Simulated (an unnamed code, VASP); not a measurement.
Given: the input of a run of the unnamed code on HfIn4SiO6.

Contents of input.yaml:

```yaml
crystal:
  lattice:
    - [5.5823379702, 0.0037322231, 0.0152717474]
    - [-0.6906669818, 5.98345889, -0.0056326201]
    - [-2.6813035051, -1.3670809857, 6.4954003862]
  atoms:
    - { symbol: Hf, position: [0.11793, 0.01556, 0.13292] }
    - { symbol: In, position: [0.38842, 0.99901, 0.72891] }
    - { symbol: In, position: [0.75865, 0.00842, 0.49586] }
    - { symbol: In, position: [0.23461, 0.48841, 0.533] }
    - { symbol: In, position: [0.59649, 0.48211, 0.20528] }
    - { symbol: Si, position: [0.86778, 0.44029, 0.85544] }
    - { symbol: O, position: [0.55316, 0.38738, 0.7929] }
    - { symbol: O, position: [0.93454, 0.38483, 0.65596] }
    - { symbol: O, position: [0.98414, 0.26218, 0.00347] }
    - { symbol: O, position: [0.99083, 0.69806, 0.98452] }
    - { symbol: O, position: [0.08665, 0.06493, 0.39374] }
    - { symbol: O, position: [0.4868, 0.10883, 0.21799] }
hamiltonian:
  xc: pbe
  pseudopotentials: { kind: paw }
kpoints:
  mp_grid: { grid: [5, 5, 4] }
scf:
  occupations: { method: fermi_dirac, width: 0.05 }
output:
  forces: true
  stress: true
  eigenvalues: true
```

Potentials or basis: unnamed-code PAW.

Launch:

```console
$ dft run input.yaml --threads 8 --pin off --max-ram 20480MiB --backend cpu --events-out ev --progress --plain --runs-dir out
```

Q: Set up the same calculation for VASP 6.6.1. Potentials there: VASP PAW PBE potentials, release 64 (Hf_pv, In_d, Si, O).

A: As run (the cutoff follows the program's own potentials):

File INCAR:

```
SYSTEM = HfIn4SiO6
ALGO = Normal
EDIFF = 1E-7
ENCUT = 520
GGA = PE
ISIF = 2
ISMEAR = -1
KPAR = 4
LASPH = .TRUE.
LCHARG = .FALSE.
LREAL = .FALSE.
LWAVE = .FALSE.
NBANDS = 63
NELM = 60
PREC = Accurate
SIGMA = 0.05
```

The input KPOINTS:

```
k-points
0
G
  5 5 4
  0 0 0
```

POSCAR

```
HfIn4SiO6
1.0
    5.5823379702      0.0037322231      0.0152717474
   -0.6906669818      5.9834588900     -0.0056326201
   -2.6813035051     -1.3670809857      6.4954003862
Hf In Si O
1 4 1 6
Direct
    0.1179300000      0.0155600000      0.1329200000
    0.3884200000      0.9990100000      0.7289100000
    0.7586500000      0.0084200000      0.4958600000
    0.2346100000      0.4884100000      0.5330000000
    0.5964900000      0.4821100000      0.2052800000
    0.8677800000      0.4402900000      0.8554400000
    0.5531600000      0.3873800000      0.7929000000
    0.9345400000      0.3848300000      0.6559600000
    0.9841400000      0.2621800000      0.0034700000
    0.9908300000      0.6980600000      0.9845200000
    0.0866500000      0.0649300000      0.3937400000
    0.4868000000      0.1088300000      0.2179900000
```

Potentials or basis: VASP PAW PBE potentials, release 64 (Hf_pv, In_d, Si, O).

The run is started by

```console
$ cat potpaw_PBE.64/Hf_pv/POTCAR potpaw_PBE.64/In_d/POTCAR potpaw_PBE.64/Si/POTCAR potpaw_PBE.64/O/POTCAR > POTCAR
$ mpirun -np 4 vasp_std > vasp.out
```

Both were run:

|  | VASP | unnamed code | unnamed code less VASP |
| --- | --- | --- | --- |
| gap on the k mesh at the Fermi level (eV) | 0.75 | 0.77 | +0.011 |
| least direct gap on the mesh (eV) | 1.04 | 1.05 | +0.009 |
| pressure (GPa) | 5.9 | 6.1 | +0.20 |
| largest component of the traceless stress (GPa) | 0.48 | 0.54 | +0.060 |
| rms of the force components (eV/Å) | 0.366 | 0.363 | -0.0022 |

Atom by atom the forces differ by 0.052 eV/Å (rms over components). The two sets of potentials don't hold the same shells in valence.

Caveats: spin-orbit coupling is left out, which moves the levels of the heavy elements; forces of over 1 eV/Å show positions far from the minimum, so gaps and moduli don't describe the material at rest; an odd mesh through Γ misses points on the zone boundary, where band edges often lie (VASP); odd divisions of the mesh miss points on the zone boundary, where band edges often lie, so the gap on the mesh can be too wide (unnamed code); the pressure holds a Pulay correction of +0.4 GPa for the finite cutoff (unnamed code).

How long it took:

- unnamed code: 11 s of wall time on 8 threads of an Arm Neoverse V2, started by `dft run input.yaml --threads 8 --pin off --max-ram 20480MiB --backend cpu --events-out ev --progress --plain --runs-dir out`.

Each time is that of a single run on a host shared with other jobs, which can slow it. A time includes anything else that the run computed. The unnamed code was a development build.
